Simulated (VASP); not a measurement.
# Na3BrO (Pm-3m) in VASP: a series of runs, part 2 of 2

VASP 6.6.1. The steps go on from the part before.

## Step 3: Single point, PBEsol

This run uses another cell than the first one, of 18.75 Å³/atom.

INCAR reads:

```
SYSTEM = Na3BrO
PREC = Accurate
ENCUT = 600
EDIFF = 1E-6
ISMEAR = 0
SIGMA = 0.02
LREAL = .FALSE.
LASPH = .TRUE.
NELM = 120
ALGO = Normal
ISIF = 2
LWAVE = .FALSE.
LCHARG = .FALSE.
GGA = PS
NBANDS = 25
GGA_COMPAT = .FALSE.
```

KPOINTS reads:

```
Automatic mesh
0
G
  5 5 5
  0 0 0
```

POSCAR reads:

```
Na3BrO
1.0
    4.5425015000      0.0000000000      0.0000000000
    0.0000000000      4.5425015000      0.0000000000
    0.0000000000      0.0000000000      4.5425015000
Br O Na
1 1 3
Direct
    0.0000000000      0.0000000000      0.0000000000
    0.5000000000      0.5000000000      0.5000000000
    0.5000000000      0.5000000000      0.0000000000
    0.0000000000      0.5000000000      0.5000000000
    0.5000000000      0.0000000000      0.5000000000
```

Potentials or basis: VASP PAW PBE potentials, release 64 (Br, O, Na_pv).

Launch:

```
$ cat potpaw_PBE.64/Br/POTCAR potpaw_PBE.64/O/POTCAR potpaw_PBE.64/Na_pv/POTCAR > POTCAR
$ mpirun -np 1 vasp_std > vasp.out
```

OUTCAR:

```text
SYSTEM = Na3BrO
   PREC = Accurate
   ENCUT = 600
   EDIFF = 1E-6
   ISMEAR = 0
   LREAL = .FALSE.
   LASPH = .TRUE.
   NELM = 120
   ISIF = 2
   GGA = PS

 ion  position               nearest neighbor table
   1  0.000  0.000  0.000-
   2  0.500  0.500  0.500-   3 2.27   4 2.27   5 2.27   3 2.27   5 2.27   4 2.27
   3  0.500  0.500  0.000-   2 2.27   2 2.27
   4  0.000  0.500  0.500-   2 2.27   2 2.27
   5  0.500  0.000  0.500-   2 2.27   2 2.27

  LATTYP: Found a simple cubic cell.
 ALAT       =     4.5425015000

  Lattice vectors:

 A1 = (   4.5425015000,   0.0000000000,   0.0000000000)
 A2 = (   0.0000000000,   4.5425015000,   0.0000000000)
 A3 = (   0.0000000000,   0.0000000000,   4.5425015000)

Analysis of symmetry for initial positions (statically):
=====================================================================
 Subroutine PRICEL returns:
 Original cell was already a primitive cell.

 Routine SETGRP: Setting up the symmetry group for a
 simple cubic supercell.

 Subroutine GETGRP returns: Found 48 space group operations
 (whereof 48 operations were pure point group operations)
 out of a pool of 48 trial point group operations.

The static configuration has the point symmetry O_h .

Analysis of symmetry for dynamics (positions and initial velocities):
=====================================================================
 Subroutine PRICEL returns:
 Original cell was already a primitive cell.

 Routine SETGRP: Setting up the symmetry group for a
 simple cubic supercell.

 Subroutine GETGRP returns: Found 48 space group operations
 (whereof 48 operations were pure point group operations)
 out of a pool of 48 trial point group operations.

The dynamic configuration has the point symmetry O_h .

 Subroutine INISYM returns: Found 48 space group operations
 (whereof 48 operations are pure point group operations),
 and found     1 'primitive' translations

----------------------------------------------------------------------------------------

                                     Primitive cell

  volume of cell :      93.7314

  direct lattice vectors                    reciprocal lattice vectors
     4.542501500  0.000000000  0.000000000     0.220143020  0.000000000  0.000000000
     0.000000000  4.542501500  0.000000000     0.000000000  0.220143020  0.000000000
     0.000000000  0.000000000  4.542501500     0.000000000  0.000000000  0.220143020

  length of vectors
     4.542501500  4.542501500  4.542501500     0.220143020  0.220143020  0.220143020

  position of ions in fractional coordinates (direct lattice)
     0.000000000  0.000000000  0.000000000
     0.500000000  0.500000000  0.500000000
     0.500000000  0.500000000  0.000000000
     0.000000000  0.500000000  0.500000000
     0.500000000  0.000000000  0.500000000

  ion indices of the primitive-cell ions
   primitive index   ion index
                 1           1
                 2           2
                 3           3
                 4           4
                 5           5

----------------------------------------------------------------------------------------

 KPOINTS: Automatic mesh

[... 23 lines left out ...]
            Coordinates               Weight
  0.000000  0.000000  0.000000      1.000000
  0.200000  0.000000  0.000000      6.000000
  0.400000  0.000000  0.000000      6.000000
  0.200000  0.200000  0.000000     12.000000
  0.400000  0.200000  0.000000     24.000000
  0.400000  0.400000  0.000000     12.000000
  0.200000  0.200000  0.200000      8.000000
  0.400000  0.200000  0.200000     24.000000
  0.400000  0.400000  0.200000     24.000000
  0.400000  0.400000  0.400000      8.000000
   k-points           NKPTS =     10   k-points in BZ     NKDIM =     10   number of bands    NBANDS=     25
   number of dos      NEDOS =    301   number of ions     NIONS =      5
   total plane-waves  NPLWV =  46656
   dimension x,y,z NGX =    36 NGY =   36 NGZ =   36
   dimension x,y,z NGXF=    72 NGYF=   72 NGZF=   72
   ions per type =               1   1   3
   NGX,Y,Z   is equivalent  to a cutoff of  13.18, 13.18, 13.18 a.u.
   NGXF,Y,Z  is equivalent  to a cutoff of  26.35, 26.35, 26.35 a.u.
 SYSTEM =  Na3BrO
   PREC   = accura    normal or accurate (medium, high low for compatibility)
   ISTART =      0    job   : 0-new  1-cont  2-samecut
   ICHARG =      2    charge: 1-file 2-atom 10-const
   ISPIN  =      1    spin polarized calculation?
   LNONCOLLINEAR =      F non collinear calculations
   LSORBIT =      F    spin-orbit coupling
   LASPH  =      T    aspherical Exc in radial PAW
   ENCUT  =  600.0 eV  44.10 Ry    6.64 a.u.   9.07  9.07  9.07*2*pi/ulx,y,z
   NELM   =    120;   NELMIN=  2; NELMDL= -5     # of ELM steps
   EDIFF  = 0.1E-05   stopping-criterion for ELM
   LREAL  =      F    real-space projection
   EDIFFG = 0.1E-04   stopping-criterion for IOM
   NSW    =      0    number of steps for IOM
   IBRION =     -1    ionic relax: 0-MD 1-quasi-New 2-CG
   NFREE  =      0    steps in history (QN), initial steepest desc. (CG)
   ISIF   =      2    stress and relaxation
   ISYM   =      2    0-nonsym 1-usesym 2-fastsym
   POTIM  = 0.5000    time-step for ionic-motion
   TEBEG  =    0.0;   TEEND  =   0.0 temperature during run
   PSTRESS=    0.0 pullay stress
   NELECT =      34.0000    total number of electrons
   NUPDOWN=      -1.0000    fix difference up-down
   EMIN   =  10.00;   EMAX   =-10.00  energy-range for DOS
   EFERMI =   0.00;   METHOD = LEGACY
   ISMEAR =     0;   SIGMA  =   0.02  broadening in eV -4-tet -1-fermi 0-gaus
   EFERMI_NEDOS =   21; number of points for ismear=-14 and -15
   IALGO  =     38    algorithm
   IMIX   =      4    mixing-type and parameters
     AMIX     =   0.40;   BMIX     =  1.00
     AMIX_MAG =   1.60;   BMIX_MAG =  1.00
  volume/ion in A,a.u.               =      18.75       126.51
  Fermi-wavevector in a.u.,A,eV,Ry     =   1.167543  2.206336 18.546859  1.363156
  Thomas-Fermi vector in A             =   2.304041
   LORBIT       =      0    0 simple, 1 ext, 2 COOP (PROOUT), +10 PAW based schemes
   GGA     = PS    functional components
   LHFCALC =     F    Hartree Fock is set to
   AEXX    =    0.0000 exact exchange contribution
   IVDW    =     0    specifies the selected vdW correction
   LEPSILON=     F    determine dielectric tensor
   LRPA    =     F    only Hartree local field effects (RPA)
 non-spin polarized calculation
 Gauss-broadening in eV      SIGMA  =   0.02
  energy-cutoff  :      600.00
  volume of cell :       93.73
 maximum number of plane-waves:      3145
   NGX = 19   NGY = 19   NGZ = 19

 number of electron      33.9999945 magnetization

 Free energy of the ion-electron system (eV)
  ---------------------------------------------------
  ext. energy  EPLUGINS =         0.00000000
  ---------------------------------------------------
  free energy    TOTEN  =       -18.18174704 eV

  energy without entropy =      -18.18174704  energy(sigma->0) =      -18.18174704

 E-fermi :   1.0964     XC(G=0):  -8.6476

 val. band max:        0.9321816826   @ k =   0.0000   0.0000   0.0000
 cond. band min:       2.8506429832   @ k =   0.0000   0.0000   0.0000
 fundamental gap:      1.9184613005
 Fermi energy:         1.0963800442

 k-point     1 :       0.0000    0.0000    0.0000
  band No.  band energies     occupation
      1     -21.1714      2.00000
      2     -21.1714      2.00000
      3     -21.1714      2.00000
      4     -21.1364      2.00000
      5     -21.1364      2.00000
      6     -21.1364      2.00000
[... 269 lines left out ...]
     24      10.6124      0.00000
     25      12.1198      0.00000

------------------------ aborting loop because EDIFF is reached ----------------------------------------

  FORCE on cell =-STRESS in cart. coord.  units (eV):
  Direction    XX          YY          ZZ          XY          YZ          ZX
  --------------------------------------------------------------------------------------
  -------------------------------------------------------------------------------------
  Total        0.0587199      0.0587199      0.0587199      0.0000000      0.0000000      0.0000000
  in kB        1.0037160      1.0037160      1.0037160      0.0000000      0.0000000      0.0000000
  external PRESSURE =       1.0037160 kB  Pullay stress =       0.0000000 kB

 VOLUME and BASIS-vectors are now :
 -----------------------------------------------------------------------------
  energy-cutoff  :      600.00
  volume of cell :       93.73
      direct lattice vectors                 reciprocal lattice vectors
     4.542501500  0.000000000  0.000000000     0.220143020  0.000000000  0.000000000
     0.000000000  4.542501500  0.000000000     0.000000000  0.220143020  0.000000000
     0.000000000  0.000000000  4.542501500     0.000000000  0.000000000  0.220143020

 POSITION                                       TOTAL-FORCE (eV/Angst)
 -----------------------------------------------------------------------------------
      0.00000      0.00000      0.00000         0.000000      0.000000      0.000000
      2.27125      2.27125      2.27125         0.000000      0.000000      0.000000
      2.27125      2.27125      0.00000         0.000000      0.000000      0.000000
      0.00000      2.27125      2.27125         0.000000      0.000000      0.000000
      2.27125      0.00000      2.27125         0.000000      0.000000      0.000000
 -----------------------------------------------------------------------------------
    total drift:                                0.000000      0.000000      0.000000

  FREE ENERGIE OF THE ION-ELECTRON SYSTEM (eV)
  ---------------------------------------------------
  free  energy   TOTEN  =       -18.1817470352 eV

  energy  without entropy=      -18.1817470352  energy(sigma->0) =      -18.18174704
```

OSZICAR:

```text
N       E                     dE             d eps       ncg     rms          rms(c)
DAV:   1     0.346718625594E+03    0.34672E+03   -0.18892E+04   508   0.169E+03
DAV:   2     0.145994258727E+02   -0.33212E+03   -0.31623E+03   524   0.434E+02
DAV:   3    -0.215942184829E+02   -0.36194E+02   -0.35763E+02   633   0.142E+02
DAV:   4    -0.226809923746E+02   -0.10868E+01   -0.10841E+01   574   0.255E+01
DAV:   5    -0.227019703419E+02   -0.20978E-01   -0.20974E-01   613   0.354E+00    0.100E+01
DAV:   6    -0.185515785766E+02    0.41504E+01   -0.13328E+01   728   0.271E+01    0.459E+00
DAV:   7    -0.183377774168E+02    0.21380E+00   -0.81999E-01   536   0.538E+00    0.240E+00
DAV:   8    -0.181913112006E+02    0.14647E+00   -0.52457E-01   553   0.494E+00    0.976E-01
DAV:   9    -0.181802251713E+02    0.11086E-01   -0.45534E-02   571   0.134E+00    0.307E-01
DAV:  10    -0.181824821045E+02   -0.22569E-02   -0.30113E-03   655   0.437E-01    0.138E-01
DAV:  11    -0.181817306787E+02    0.75143E-03   -0.11050E-03   647   0.257E-01    0.445E-02
DAV:  12    -0.181817525420E+02   -0.21863E-04   -0.65791E-05   594   0.610E-02    0.257E-02
DAV:  13    -0.181817469913E+02    0.55507E-05   -0.35990E-05   627   0.347E-02    0.458E-03
DAV:  14    -0.181817470352E+02   -0.43867E-07   -0.30091E-06   440   0.129E-02
   1 F= -.18181747E+02 E0= -.18181747E+02  d E =-.144551E-32
```

It took 50 s on 1 thread of Intel Xeon 8259CL, shared host; peak memory 0.21 GiB.

What came out:

```yaml
Free_energy: -18.1817 eV
Pressure: 0.1 GPa
Band_gap_on_the_k_mesh: 1.92 eV
```

Levels at points of the mesh, in eV from the valence-band top:
```
           k point  band 14  band 15  band 16  band 17  band 18  band 19  band 20  band 21
(0.00, 0.00, 0.00)    -2.71     0.00     0.00     0.00     1.92     4.86     4.86     9.02
```

Caveat: the PAW data sets were made with another functional, which shifts forces and pressure a little.
